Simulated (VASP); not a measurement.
VASP runs on Mg₃Sb₂ (space group P-3m1) share one base input (PBE GGA, plane waves, VASP's PBE PAW potentials (set 64)) and change the settings named in each case.

### INCAR
```
SYSTEM=Mg3Sb2
PREC=Accurate; ENCUT=300; LREAL=F
LASPH=T
EDIFF=1E-6; NELM=100; ALGO=Normal
LMAXMIX=4
ISMEAR=-1; SIGMA=0.05
GGA=PE
ISIF=2
LWAVE=F; LCHARG=F
```

POSCAR:
```
Mg3Sb2
7.1339050
  0.6311494196   0.0000000000   0.0000000000
 -0.3155747098   0.5465913830   0.0000000000
  0.0000000000   0.0000000000   1.0000000000
Mg Sb
3 2
Direct
  0.0000000000   0.0000000000   0.0000000000
  0.3333330000   0.6666670000   0.3666200000
  0.6666670000   0.3333330000   0.6333800000
  0.3333330000   0.6666670000   0.7718700000
  0.6666670000   0.3333330000   0.2281300000
```

File KPOINTS:
```
Automatic mesh
0
Gamma
7 7 4
0 0 0
```

POTCAR, in this order: Mg Sb (PBE.64 set). Program: vasp_std.

| change | E(σ→0) (eV/atom) | pressure (GPa) | largest force (eV/Å) | −TS (eV) |
|---|---|---|---|---|
| base run | -2.9122 | 3.20 | 0.275 | -0.0007 |
| GGA removed, POTCAR Mg Sb (LDA.64 set) | -3.4165 | ? | ? | ? |
| GGA_COMPAT = .FALSE., LNONCOLLINEAR = .TRUE., LSORBIT = .TRUE., MAGMOM = 0.0 0.0 0.0 0.0 0.0 0.0 0.0 0.0 0.0 0.0 0.0 0.0 0.0 0.0 0.0, program vasp_ncl | -2.9356 | ? | ? | ? |
| KPOINTS 2×2×1 Γ-centred mesh | -2.6434 | 4.00 | 0.041 | -0.0118 |

**Question.** What belongs in the gaps?

**Answer.** 
- GGA_COMPAT = .FALSE., LNONCOLLINEAR = .TRUE., LSORBIT = .TRUE., MAGMOM = 0.0 0.0 0.0 0.0 0.0 0.0 0.0 0.0 0.0 0.0 0.0 0.0 0.0 0.0 0.0, program vasp_ncl, pressure (GPa): 3.22
- GGA_COMPAT = .FALSE., LNONCOLLINEAR = .TRUE., LSORBIT = .TRUE., MAGMOM = 0.0 0.0 0.0 0.0 0.0 0.0 0.0 0.0 0.0 0.0 0.0 0.0 0.0 0.0 0.0, program vasp_ncl, largest force (eV/Å): 0.278
- GGA_COMPAT = .FALSE., LNONCOLLINEAR = .TRUE., LSORBIT = .TRUE., MAGMOM = 0.0 0.0 0.0 0.0 0.0 0.0 0.0 0.0 0.0 0.0 0.0 0.0 0.0 0.0 0.0, program vasp_ncl, −TS (eV): -0.0014
- GGA removed, POTCAR Mg Sb (LDA.64 set), pressure (GPa): -0.04
- GGA removed, POTCAR Mg Sb (LDA.64 set), largest force (eV/Å): 0.172
- GGA removed, POTCAR Mg Sb (LDA.64 set), −TS (eV): -0.0009

Energies of different potentials or functionals have different zeros. Unless said otherwise, spin-orbit coupling is left out, though it shifts the bands of the heavy elements here.

Left out are runs that ran out of time, are held back, or changed the cell or the kind of run, fixed moments of cells without a moment, rows past the twelfth, gaps on odd meshes, pressures of charged cells and columns that move by less than the noise.

The structure comes from a computed database's Mg3Sb2 entry; how it stands against other phases isn't given here. The cell was not relaxed at this level, forces remain on its atoms, its lattice was scaled by up to 2.5 %.
